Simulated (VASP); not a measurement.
All values below come from PBE GGA with D3 dispersion (Becke-Johnson damping), VASP's PBE PAW potentials (set 64) (plane waves; VASP).

VASP ran on this input.

**POSCAR**
```
WC
1
    1.4526990446    -2.5161486280    -0.0000000000
    1.4526990446     2.5161486280     0.0000000000
    0.0000000000    -0.0000000000     2.8338591067
W C
1 1
Direct
  0.0000000000   0.0000000000   0.0000000000
  0.3333330000   0.6666670000   0.5000000000
```

INCAR:
```
# general
SYSTEM =WC
PREC   =Accurate
ENCUT  =520
LREAL  =.False.
LASPH  =.True.
ICHARG =11

# electronic loop
EDIFF  =1E-7
NELM   =100
ALGO   =Normal
LMAXMIX=6

# smearing
ISMEAR =0
SIGMA  =0.05

# functional
GGA    =PE
IVDW   =12

# output
LWAVE  =.False.
LCHARG =.False.
LORBIT =11
```

**KPOINTS**
```
k-points along high-symmetry lines
10
Line-mode
Reciprocal
  0.000000   0.000000   0.000000 ! GAMMA
  0.500000  -0.000000   0.000000 ! M

  0.500000  -0.000000   0.000000 ! M
  0.333333   0.333333   0.000000 ! K

  0.333333   0.333333   0.000000 ! K
  0.000000   0.000000   0.000000 ! GAMMA

  0.000000   0.000000   0.000000 ! GAMMA
  0.000000   0.000000   0.500000 ! A

  0.000000   0.000000   0.500000 ! A
  0.500000  -0.000000   0.500000 ! L

  0.500000  -0.000000   0.500000 ! L
  0.333333   0.333333   0.500000 ! H

  0.333333   0.333333   0.500000 ! H
  0.000000   0.000000   0.500000 ! A

  0.500000  -0.000000   0.500000 ! L
  0.500000  -0.000000   0.000000 ! M

  0.333333   0.333333   0.500000 ! H
  0.333333   0.333333   0.000000 ! K
```

POTCAR, in this order: W_sv C (PBE.64 set). Program: vasp_std. Read from the step before: CHGCAR.

Output of the run:

OSZICAR:
```
       N       E                     dE             d eps       ncg     rms          rms(c)
DAV:   1     0.113093003710E+03    0.11309E+03   -0.10032E+04  2340   0.155E+03
DAV:   2    -0.179604941291E+02   -0.13105E+03   -0.12751E+03  2675   0.384E+02
DAV:   3    -0.214284506861E+02   -0.34680E+01   -0.34124E+01  2837   0.576E+01
DAV:   4    -0.214633685998E+02   -0.34918E-01   -0.34869E-01  2618   0.587E+00
DAV:   5    -0.214636806846E+02   -0.31208E-03   -0.31207E-03  2755   0.576E-01
DAV:   6    -0.214636856839E+02   -0.49993E-05   -0.49997E-05  2560   0.742E-02
DAV:   7    -0.214636857980E+02   -0.11409E-06   -0.11355E-06  2827   0.107E-02
DAV:   8    -0.214636858000E+02   -0.20514E-08   -0.25960E-08  1779   0.168E-03
   1 F= -.22388955E+02 E0= -.22388124E+02  d E =-.166190E-02
```

**OUTCAR**
```
 val. band max:       11.3565222739   @ k =   0.0000   0.0000   0.1667

 cond. band min:      11.3897831657   @ k =   0.5000   0.0000   0.5000



 k-point     1 :       0.0000    0.0000    0.0000
  band No.  band energies     occupation
      1     -62.9020      2.00000
      2     -26.8788      2.00000
      3     -26.7815      2.00000
      4     -26.7815      2.00000
      5      -3.3588      2.00000
      6       6.7805      2.00000
      7       7.7593      2.00000
      8       7.7593      2.00000
      9      11.1997      2.00000
     10      14.3449      0.00000
     11      14.3450      0.00000
     12      16.7402      0.00000
     13      16.7403      0.00000

 k-point     2 :       0.0556    0.0000    0.0000
  band No.  band energies     occupation
      1     -62.9003      2.00000
      2     -26.8754      2.00000
      3     -26.8075      2.00000
      4     -26.7874      2.00000
      5      -3.2771      2.00000
      6       6.8113      2.00000
      7       7.6387      2.00000
      8       7.8356      2.00000
      9      10.9424      2.00000
     10      14.3152      0.00000
     11      14.6297      0.00000
     12      16.5663      0.00000
     13      16.6815      0.00000

 k-point     3 :       0.1111    0.0000    0.0000
  band No.  band energies     occupation
      1     -62.8952      2.00000
      2     -26.8820      2.00000
      3     -26.8658      2.00000
      4     -26.8042      2.00000
      5      -3.0382      2.00000
      6       6.7836      2.00000
      7       7.4389      2.00000
      8       8.0588      2.00000
      9      10.3646      2.00000
     10      14.2307      0.00000
     11      15.2792      0.00000
     12      16.1150      0.00000
     13      16.5215      0.00000

 k-point     4 :       0.1667    0.0000    0.0000
  band No.  band energies     occupation
      1     -62.8874      2.00000
      2     -26.9945      2.00000
      3     -26.8510      2.00000
      4     -26.8300      2.00000
...
```

The density is held fixed in this step, so its total energy and stress have no physical meaning. Unless said otherwise, spin-orbit coupling is left out, though it shifts the bands of the heavy elements here.

The compound is WC in the wc structure. It was relaxed first. It is a metal: the small spacing between the printed valence band maximum and conduction band minimum comes from the finite set of k-points and is no band gap.
